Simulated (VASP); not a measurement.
Computed with PBE GGA, VASP's PBE PAW potentials (set 64) (plane waves; VASP 6.6.1).

VASP input:

**INCAR**
```
! general
SYSTEM  = GaSb
PREC    = Accurate
ENCUT   = 400
LREAL   = .FALSE.   ! projection in real space or not
LASPH   = .TRUE.   ! aspherical one-centre terms
ICHARG  = 11   ! fixed density

! electronic loop
EDIFF   = 1E-7   ! SCF stop (eV)
NELM    = 100
ALGO    = Normal   ! blocked Davidson
LMAXMIX = 4

! smearing
ISMEAR  = 0
SIGMA   = 0.05

! functional
GGA     = PE   ! PBE

! output
LWAVE   = .FALSE.
LCHARG  = .FALSE.
LORBIT  = 11
```

### POSCAR
```
GaSb
1.0
  0.0000000000   3.1061202464   3.1061202464
  3.1061202464   0.0000000000   3.1061202464
  3.1061202464   3.1061202464   0.0000000000
Ga Sb
1 1
Cartesian
  0.0000000000   0.0000000000   0.0000000000
  1.5530601232   1.5530601232   1.5530601232
```

KPOINTS:
```
k-points along high-symmetry lines
15
Line-mode
Reciprocal
  0.000000   0.000000   0.000000 ! GAMMA
 -0.500000  -0.500000   0.000000 ! X

 -0.500000  -0.500000   0.000000 ! X
 -0.375000  -0.375000   0.250000 ! U

 -0.375000  -0.000000   0.375000 ! K
  0.000000   0.000000   0.000000 ! GAMMA

  0.000000   0.000000   0.000000 ! GAMMA
 -0.000000  -0.000000   0.500000 ! L

 -0.000000  -0.000000   0.500000 ! L
 -0.500000  -0.250000   0.250000 ! W

 -0.500000  -0.250000   0.250000 ! W
 -0.500000  -0.500000   0.000000 ! X
```

POTCAR, in this order: Ga_d Sb (PBE.64 set). Program: vasp_std. Read from the step before: CHGCAR.

The resulting files:

File OUTCAR:
```
 ion  position               nearest neighbor table
   1  0.000  0.000  0.000-   2 2.69   2 2.69   2 2.69   2 2.69
   2  0.250  0.250  0.250-   1 2.69   1 2.69   1 2.69   1 2.69
  LATTYP: Found a face centered cubic cell.
 ALAT       =     6.2122404928
 Subroutine PRICEL returns:
 Original cell was already a primitive cell.
 Subroutine GETGRP returns: Found 24 space group operations
The static configuration has the point symmetry T_d .
The dynamic configuration has the point symmetry T_d .
 Subroutine INISYM returns: Found 24 space group operations
   k-points           NKPTS =     90   k-points in BZ     NKDIM =     90   number of bands    NBANDS=     13
   number of dos      NEDOS =    301   number of ions     NIONS =      2
   total plane-waves  NPLWV =  27000
   dimension x,y,z NGX =    30 NGY =   30 NGZ =   30
   dimension x,y,z NGXF=    60 NGYF=   60 NGZF=   60
   ions per type =               1   1
   PREC   = accura    normal or accurate (medium, high low for compatibility)
   ISTART =      0    job   : 0-new  1-cont  2-samecut
   ICHARG =     11    charge: 1-file 2-atom 10-const
   ISPIN  =      1    spin polarized calculation?
   LNONCOLLINEAR =      F non collinear calculations
   LSORBIT =      F    spin-orbit coupling
   INIWAV =      1    electr: 0-lowe 1-rand  2-diag
   ENCUT  =  400.0 eV  29.40 Ry    5.42 a.u.   7.16  7.16  7.16*2*pi/ulx,y,z
   NELM   =    100;   NELMIN=  2; NELMDL= -5     # of ELM steps
   EDIFF  = 0.1E-06   stopping-criterion for ELM
   LREAL  =      F    real-space projection
   NLSPLINE    = F    spline interpolate recip. space projectors
   LMAXMIX     =    4 max onsite mixed and CHGCAR
   VOSKOWN=      0    Vosko Wilk Nusair interpolation
   EDIFFG = 0.1E-05   stopping-criterion for IOM
   NSW    =      0    number of steps for IOM
   NBLOCK =      1;   KBLOCK =      1    inner block; outer block
   IBRION =     -1    ionic relax: 0-MD 1-quasi-New 2-CG
   NFREE  =      0    steps in history (QN), initial steepest desc. (CG)
   ISIF   =      2    stress and relaxation
   ISYM   =      2    0-nonsym 1-usesym 2-fastsym
   TEIN   =    0.0    initial temperature
   TEBEG  =    0.0;   TEEND  =   0.0 temperature during run
...
```

OSZICAR:
```
       N       E                     dE             d eps       ncg     rms          rms(c)
DAV:   1     0.709970724466E+02    0.70997E+02   -0.78602E+03  2364   0.144E+03
DAV:   2    -0.100813680542E+01   -0.72005E+02   -0.69789E+02  2565   0.272E+02
DAV:   3    -0.584494931534E+01   -0.48368E+01   -0.47489E+01  2980   0.655E+01
DAV:   4    -0.592573317030E+01   -0.80784E-01   -0.80556E-01  2732   0.943E+00
DAV:   5    -0.592804390686E+01   -0.23107E-02   -0.23105E-02  3049   0.140E+00
DAV:   6    -0.592815168775E+01   -0.10778E-03   -0.10778E-03  3221   0.247E-01
DAV:   7    -0.592815225434E+01   -0.56660E-06   -0.56614E-06  3080   0.200E-02
DAV:   8    -0.592815226065E+01   -0.63060E-08   -0.65790E-08  2114   0.243E-03
   1 F= -.59281523E+01 E0= -.59266548E+01  d E =-.299487E-02
```

### OUTCAR
```
 val. band max:        4.4118909914   @ k =   0.0000   0.0000   0.0000

 cond. band min:       4.7236841799   @ k =   0.0000   0.0000   0.5000



 k-point     1 :       0.0000    0.0000    0.0000
  band No.  band energies     occupation
      1     -10.5358      2.00000
      2     -10.5358      2.00000
      3     -10.5358      2.00000
      4     -10.4927      2.00000
      5     -10.4927      2.00000
      6      -6.7551      2.00000
      7       4.1276      2.00000
      8       4.4119      1.43494
      9       4.4119      1.43494
     10       4.4119      1.43494
     11       7.1999      0.00000
     12       7.1999      0.00000
     13       7.1999      0.00000

 k-point     2 :      -0.0357   -0.0357    0.0000
  band No.  band energies     occupation
      1     -10.5363      2.00000
      2     -10.5356      2.00000
      3     -10.5356      2.00000
      4     -10.4929      2.00000
      5     -10.4926      2.00000
      6      -6.7385      2.00000
      7       3.6828      2.00000
      8       4.3444      1.98706
      9       4.3444      1.98706
     10       4.8448      0.00000
     11       7.1461      0.00000
     12       7.2891      0.00000
     13       7.2891      0.00000

 k-point     3 :      -0.0714   -0.0714    0.0000
  band No.  band energies     occupation
      1     -10.5379      2.00000
      2     -10.5350      2.00000
      3     -10.5350      2.00000
      4     -10.4931      2.00000
      5     -10.4926      2.00000
      6      -6.6888      2.00000
      7       3.1199      2.00000
      8       4.1649      2.00000
      9       4.1649      2.00000
     10       5.3616      0.00000
     11       7.0130      0.00000
     12       7.5333      0.00000
     13       7.5333      0.00000

 k-point     4 :      -0.1071   -0.1071    0.0000
  band No.  band energies     occupation
      1     -10.5404      2.00000
      2     -10.5337      2.00000
      3     -10.5337      2.00000
      4     -10.4935      2.00000
...
```

The density is held fixed in this step, so its total energy and stress have no physical meaning. Unless said otherwise, spin-orbit coupling is left out, though it shifts the bands of the heavy elements here.

The band edges that VASP prints here don't bound a gap: bands 8 to 10 meet at Γ at 4.4119 eV and are partly filled there, so the gap is zero. PBE puts the s-like state that should be the conduction band edge (band 7 at Γ, 4.1276 eV) below them. Real GaSb is a semiconductor with a direct gap at Γ.

The compound is GaSb in the zinc blende structure. It was relaxed first, which changed the volume by +6 %.
